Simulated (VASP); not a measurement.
# SnF3 (a cell with a defect) in VASP: notebook, part 3 of 3

VASP 6.6.1. The steps go on from the part before.

## 4. Single point, PBE

File INCAR:

```
SYSTEM = SnF3
PREC = Accurate ; ENCUT = 520
EDIFF = 1E-6 ; ISMEAR = 1
SIGMA = 0.15 ; LREAL = .False.
LASPH = .True. ; NELM = 80
ALGO = Normal ; ISIF = 2
LWAVE = .False. ; LCHARG = .False.
GGA = PE ; NBANDS = 26
```

File KPOINTS:

```
Automatic mesh
0
Gamma
  4 4 4
  0 0 0
```

File POSCAR:

```
SnF3
1.0
   -0.0538940000      3.9732490000      0.0091580000
    3.8347470000     -0.0538940000     -0.0366160000
    1.9262740000      1.9507120000     -3.9614890000
Sn F
1 3
Direct
    0.9827876908      0.9938281448      0.0002169281
    0.7499520228      0.7419058988      0.5305940353
    0.4429018010      0.0393004899      0.9595142301
    0.0589633518      0.5110863079      0.9762796388
```

Potentials or basis: VASP PAW PBE potentials, release 64 (Sn_d, F).

On the command line:

```
> cat potpaw_PBE.64/Sn_d/POTCAR potpaw_PBE.64/F/POTCAR > POTCAR
> mpirun -np 1 vasp_std > vasp.out
```

OUTCAR:

```text
SYSTEM = SnF3
   PREC = Accurate
   ENCUT = 520
   EDIFF = 1E-6
   ISMEAR = 1
   LREAL = .False.
   LASPH = .True.
   NELM = 80
   ISIF = 2
   GGA = PE

 ion  position               nearest neighbor table
   1  0.983  0.994  0.000-   3 1.76   4 1.93   4 1.95   2 2.10   3 2.24
   2  0.750  0.742  0.531-   1 2.10
   3  0.443  0.039  0.960-   1 1.76   1 2.24
   4  0.059  0.511  0.976-   1 1.93   1 1.95

  LATTYP: Found a triclinic cell.
 ALAT       =     3.8353004900
 B/A-ratio  =     1.8863388378
 C/A-ratio  =     1.2714112880
 COS(alpha) =     0.0027506306
 COS(beta)  =     0.4196285373
 COS(gamma) =     0.7925988128

  Lattice vectors:

 A1 = (   3.8347470000,  -0.0538940000,  -0.0366160000)
 A2 = (   5.7432200000,  -2.0585000000,   3.8882570000)
 A3 = (   1.9801680000,  -2.0225370000,  -3.9706470000)

Analysis of symmetry for initial positions (statically):
=====================================================================
 Subroutine PRICEL returns:
 Original cell was already a primitive cell.

 Routine SETGRP: Setting up the symmetry group for a
 triclinic supercell.

 Subroutine GETGRP returns: Found  1 space group operations
 (whereof  1 operations were pure point group operations)
 out of a pool of  2 trial point group operations.

The static configuration has the point symmetry C_1 .

Analysis of symmetry for dynamics (positions and initial velocities):
=====================================================================
 Subroutine PRICEL returns:
 Original cell was already a primitive cell.

 Routine SETGRP: Setting up the symmetry group for a
 triclinic supercell.

 Subroutine GETGRP returns: Found  1 space group operations
 (whereof  1 operations were pure point group operations)
 out of a pool of  2 trial point group operations.

The dynamic configuration has the point symmetry C_1 .

 Subroutine INISYM returns: Found  1 space group operations
 (whereof  1 operations are pure point group operations),
 and found     1 'primitive' translations

----------------------------------------------------------------------------------------

                                     Primitive cell

  volume of cell :      60.1327

  direct lattice vectors                    reciprocal lattice vectors
    -0.053894000  3.973249000  0.009158000     0.004738316  0.251456756  0.126126062
     3.834747000 -0.053894000 -0.036616000     0.262051177  0.003257124  0.129026252
     1.926274000  1.950712000 -3.961489000    -0.002411182  0.000551201 -0.253331352

  length of vectors
     3.973625051  3.835300490  4.817593167     0.281355176  0.292111626  0.253343426

  position of ions in fractional coordinates (direct lattice)
     0.982787691  0.993828145  0.000216928
     0.749952023  0.741905899  0.530594035
     0.442901801  0.039300490  0.959514230
     0.058963352  0.511086308  0.976279639

  ion indices of the primitive-cell ions
   primitive index   ion index
                 1           1
                 2           2
                 3           3
                 4           4

----------------------------------------------------------------------------------------

 KPOINTS: Automatic mesh

Automatic generation of k-mesh.
 Grid dimensions read from file:
 generate k-points for:    4    4    4

 Generating k-lattice:

  Cartesian coordinates                     Fractional coordinates (reciprocal lattice)
     0.001184579  0.062864189  0.031531515     0.250000000  0.000000000 -0.000000000
     0.065512794  0.000814281  0.032256563     0.000000000  0.250000000  0.000000000
    -0.000602796  0.000137800 -0.063332838     0.000000000  0.000000000  0.250000000

  Length of vectors
     0.070338794  0.073027906  0.063335856

  Shift w.r.t. Gamma in fractional coordinates (k-lattice)
     0.000000000  0.000000000  0.000000000

 Subroutine IBZKPT returns following result:
 ===========================================

 Found     36 irreducible k-points:

 Following reciprocal coordinates:
            Coordinates               Weight
  0.000000  0.000000  0.000000      1.000000
  0.250000 -0.000000 -0.000000      2.000000
  0.500000 -0.000000 -0.000000      1.000000
  0.000000  0.250000 -0.000000      2.000000
  0.250000  0.250000 -0.000000      2.000000
  0.500000  0.250000 -0.000000      2.000000
[... 16 lines left out ...]
 -0.000000 -0.250000  0.250000      2.000000
  0.250000 -0.250000  0.250000      2.000000
 [... further k-points ...]
   k-points           NKPTS =     36   k-points in BZ     NKDIM =     36   number of bands    NBANDS=     26
   number of dos      NEDOS =    301   number of ions     NIONS =      4
   total plane-waves  NPLWV =  32400
   dimension x,y,z NGX =    30 NGY =   30 NGZ =   36
   dimension x,y,z NGXF=    60 NGYF=   60 NGZF=   72
   ions per type =               1   3
   NGX,Y,Z   is equivalent  to a cutoff of  12.55, 13.00, 12.42 a.u.
   NGXF,Y,Z  is equivalent  to a cutoff of  25.10, 26.01, 24.85 a.u.
 SYSTEM =  SnF3
   PREC   = accura    normal or accurate (medium, high low for compatibility)
   ISTART =      0    job   : 0-new  1-cont  2-samecut
   ICHARG =      2    charge: 1-file 2-atom 10-const
   ISPIN  =      1    spin polarized calculation?
   LNONCOLLINEAR =      F non collinear calculations
   LSORBIT =      F    spin-orbit coupling
   LASPH  =      T    aspherical Exc in radial PAW
   ENCUT  =  520.0 eV  38.22 Ry    6.18 a.u.   7.39  7.13  8.96*2*pi/ulx,y,z
   NELM   =     80;   NELMIN=  2; NELMDL= -5     # of ELM steps
   EDIFF  = 0.1E-05   stopping-criterion for ELM
   LREAL  =      F    real-space projection
   EDIFFG = 0.1E-04   stopping-criterion for IOM
   NSW    =      0    number of steps for IOM
   IBRION =     -1    ionic relax: 0-MD 1-quasi-New 2-CG
   NFREE  =      0    steps in history (QN), initial steepest desc. (CG)
   ISIF   =      2    stress and relaxation
   ISYM   =      2    0-nonsym 1-usesym 2-fastsym
   POTIM  = 0.5000    time-step for ionic-motion
   TEBEG  =    0.0;   TEEND  =   0.0 temperature during run
   PSTRESS=    0.0 pullay stress
   NELECT =      35.0000    total number of electrons
   NUPDOWN=      -1.0000    fix difference up-down
   EMIN   =  10.00;   EMAX   =-10.00  energy-range for DOS
   EFERMI =   0.00;   METHOD = LEGACY
   ISMEAR =     1;   SIGMA  =   0.15  broadening in eV -4-tet -1-fermi 0-gaus
   EFERMI_NEDOS =   21; number of points for ismear=-14 and -15
   IALGO  =     38    algorithm
   IMIX   =      4    mixing-type and parameters
     AMIX     =   0.40;   BMIX     =  1.00
     AMIX_MAG =   1.60;   BMIX_MAG =  1.00
  volume/ion in A,a.u.               =      15.03       101.45
  Fermi-wavevector in a.u.,A,eV,Ry     =   1.366870  2.583010 25.420227  1.868334
  Thomas-Fermi vector in A             =   2.492973
   LORBIT       =      0    0 simple, 1 ext, 2 COOP (PROOUT), +10 PAW based schemes
   GGA     = PE    functional components
   LHFCALC =     F    Hartree Fock is set to
   AEXX    =    0.0000 exact exchange contribution
   IVDW    =     0    specifies the selected vdW correction
   LEPSILON=     F    determine dielectric tensor
   LRPA    =     F    only Hartree local field effects (RPA)
 non-spin polarized calculation
 Methfessel and Paxton  Order N= 1 SIGMA  =   0.15
  energy-cutoff  :      520.00
  volume of cell :       60.13
 maximum number of plane-waves:      1631
 NGX is ok and might be reduce to    30
   NGX = 15   NGY = 15   NGZ = 17

 number of electron      35.0000003 magnetization

 Free energy of the ion-electron system (eV)
  ---------------------------------------------------
  ext. energy  EPLUGINS =         0.00000000
  ---------------------------------------------------
  free energy    TOTEN  =       -15.83217481 eV

  energy without entropy =      -15.83147717  energy(sigma->0) =      -15.83194226

 E-fermi :   3.8226     XC(G=0):  -9.1881

 val. band max:        3.7538468400   @ k =   0.2500  -0.2500   0.2500
 cond. band min:       3.8699388341   @ k =  -0.2500  -0.2500   0.2500
 fundamental gap:      0.1160919941
 Fermi energy:         3.8225572472

 k-point     1 :       0.0000    0.0000    0.0000
  band No.  band energies     occupation
      1     -22.9686      2.00000
      2     -22.7705      2.00000
      3     -19.2523      2.00000
      4     -18.1500      2.00000
      5     -18.0935      2.00000
      6     -18.0770      2.00000
[... 18 lines left out ...]
     25      15.9830      0.00000
     26      16.7818      0.00000
[... 644 lines left out ...]
      4     -18.1914      2.00000
      5     -18.1037      2.00000
      6     -18.0910      2.00000
[... 18 lines left out ...]
     25      17.1666      0.00000
     26      18.8271      0.00000

 [... further k-points ...]
[... 5 lines left out ...]
  --------------------------------------------------------------------------------------
  -------------------------------------------------------------------------------------
  Total       15.2377617     17.2257634     -0.3992639      0.0317886      2.3253406      0.3495306
  in kB      405.9952937    458.9636593    -10.6379962      0.8469763     61.9564313      9.3129015
  external PRESSURE =     284.7736523 kB  Pullay stress =       0.0000000 kB

 VOLUME and BASIS-vectors are now :
 -----------------------------------------------------------------------------
  energy-cutoff  :      520.00
  volume of cell :       60.13
      direct lattice vectors                 reciprocal lattice vectors
    -0.053894000  3.973249000  0.009158000     0.004738316  0.251456756  0.126126062
     3.834747000 -0.053894000 -0.036616000     0.262051177  0.003257124  0.129026252
     1.926274000  1.950712000 -3.961489000    -0.002411182  0.000551201 -0.253331352

 POSITION                                       TOTAL-FORCE (eV/Angst)
 -----------------------------------------------------------------------------------
      3.75853      3.85172     -0.02825         0.125613     -7.670826     -1.775680
      3.82667      3.97480     -2.12224         0.018308      0.024953      1.576430
      1.97513      3.62938     -3.79849         0.091479      7.762421      0.335649
      3.83729      2.11117     -3.88569        -0.235399     -0.116549     -0.136398
 -----------------------------------------------------------------------------------
    total drift:                                0.000565      0.000975      0.000013

  FREE ENERGIE OF THE ION-ELECTRON SYSTEM (eV)
  ---------------------------------------------------
  free  energy   TOTEN  =       -15.8321748088 eV

  energy  without entropy=      -15.8314771665  energy(sigma->0) =      -15.83194226
```

OSZICAR:

```text
N       E                     dE             d eps       ncg     rms          rms(c)
DAV:   1     0.398351057572E+03    0.39835E+03   -0.17661E+04  1982   0.181E+03
DAV:   2     0.277241667586E+02   -0.37063E+03   -0.34475E+03  2052   0.518E+02
DAV:   3    -0.170660968420E+02   -0.44790E+02   -0.44386E+02  2120   0.160E+02
DAV:   4    -0.183417477657E+02   -0.12757E+01   -0.12742E+01  2158   0.295E+01
DAV:   5    -0.183742980346E+02   -0.32550E-01   -0.32548E-01  2324   0.460E+00    0.106E+01
DAV:   6    -0.158897212934E+02    0.24846E+01   -0.68733E+00  2604   0.332E+01    0.454E+00
DAV:   7    -0.158575058099E+02    0.32215E-01   -0.45952E-01  2202   0.482E+00    0.216E+00
DAV:   8    -0.158306578000E+02    0.26848E-01   -0.49538E-02  2444   0.239E+00    0.552E-01
DAV:   9    -0.158310626160E+02   -0.40482E-03   -0.84232E-03  2620   0.124E+00    0.122E-01
DAV:  10    -0.158319133285E+02   -0.85071E-03   -0.20402E-03  2350   0.386E-01    0.725E-02
DAV:  11    -0.158321535895E+02   -0.24026E-03   -0.29570E-04  2422   0.232E-01    0.168E-02
DAV:  12    -0.158321686214E+02   -0.15032E-04   -0.29273E-05  2200   0.435E-02    0.879E-03
DAV:  13    -0.158321743472E+02   -0.57257E-05   -0.77087E-06  1748   0.358E-02    0.270E-03
DAV:  14    -0.158321748088E+02   -0.46166E-06   -0.12459E-06  1526   0.122E-02
   1 F= -.15832175E+02 E0= -.15831942E+02  d E =-.697642E-03
```

Run time: 26 s. Hardware: 1 thread of Intel Xeon 6975P-C (Granite Rapids), shared host; peak memory 0.19 GiB.

What came out:

* Free energy: -15.8322 eV
* Pressure: 28.5 GPa
* Largest force: 7.875 eV/Å
* Band gap on the k mesh: none (metal or under the smearing width)

Forces in eV/Å, atoms in the order of the input:
```
Sn   0.126 -7.671 -1.776
F    0.018  0.025  1.576
F    0.091  7.762  0.336
F   -0.235 -0.117 -0.136
```

Caveat: the k mesh is coarse (spacing up to 0.46 Å⁻¹), so the values aren't converged; the pressure on the cell as given is tens of GPa; an odd number of electrons without spin polarisation forces a metal; a magnetic or distorted state may lie lower.

## 5. Molecular dynamics, PBE

File INCAR:

```
SYSTEM = SnF3
  PREC = Accurate
  ENCUT = 520
  EDIFF = 1E-5
  ISMEAR = 1
  SIGMA = 0.15
  LREAL = .False.
  LASPH = .True.
  NELM = 100
  ALGO = Fast
  ISIF = 2
  LWAVE = .False.
  LCHARG = .False.
  GGA = PE
  NBANDS = 26
  IBRION = 0
  NSW = 20
  POTIM = 1.0
  TEBEG = 300.0
  TEEND = 300.0
  ISYM = 0
  NELMIN = 4
  RANDOM_SEED = 600008 0 0
  MDALGO = 1
  ANDERSEN_PROB = 0.0
```

File KPOINTS:

```
regular mesh
0
Gamma
  4 4 4
  0 0 0
```

File POSCAR:

```
SnF3
1.0
   -0.0538940000      3.9732490000      0.0091580000
    3.8347470000     -0.0538940000     -0.0366160000
    1.9262740000      1.9507120000     -3.9614890000
Sn F
1 3
Direct
    0.9683130000      0.9953600000      0.0079740000
    0.7572060000      0.7501880000      0.4584810000
    0.5580210000      0.0298520000      0.9714790000
    0.0270340000      0.5026810000      0.9879590000
```

On the command line:

```
> cat potpaw_PBE.64/Sn_d/POTCAR potpaw_PBE.64/F/POTCAR > POTCAR
> mpirun -np 1 vasp_std > vasp.out
```

It took 4 min on 1 thread of Intel Xeon 6975P-C (Granite Rapids), shared host; peak memory 0.26 GiB.

The path:
```csv
step,potential energy change (eV),largest force (eV/Å),pressure (GPa),volume (Å³),temperature (K)
1,0.0000,10.3942,43.69,60.13,404
2,-0.1343,9.7730,42.56,60.13,748
3,-0.3235,8.8979,40.95,60.13,1233
4,-0.5461,7.8533,38.97,60.13,1804
5,-0.7799,6.7094,36.80,60.13,2404
6,-1.0048,5.5374,34.48,60.13,2982
7,-1.2051,4.3921,32.29,60.13,3497
8,-1.3696,3.3148,30.35,60.13,3921
9,-1.4918,2.3466,28.58,60.13,4236
10,-1.5681,1.5775,27.31,60.13,4434
11,-1.5975,1.2902,26.28,60.13,4510
12,-1.5804,1.7028,25.70,60.13,4468
13,-1.5187,2.4953,25.50,60.13,4310
14,-1.4152,3.4376,25.68,60.13,4045
15,-1.2747,4.4587,26.17,60.13,3684
16,-1.1042,5.5228,26.91,60.13,3246
17,-0.9140,6.5889,27.81,60.13,2758
18,-0.7172,7.6046,28.69,60.13,2254
19,-0.5296,8.4997,29.60,60.13,1773
20,-0.3678,9.2102,30.21,60.13,1358
```

Caveat: the k mesh is coarse (spacing up to 0.46 Å⁻¹), so the values aren't converged.
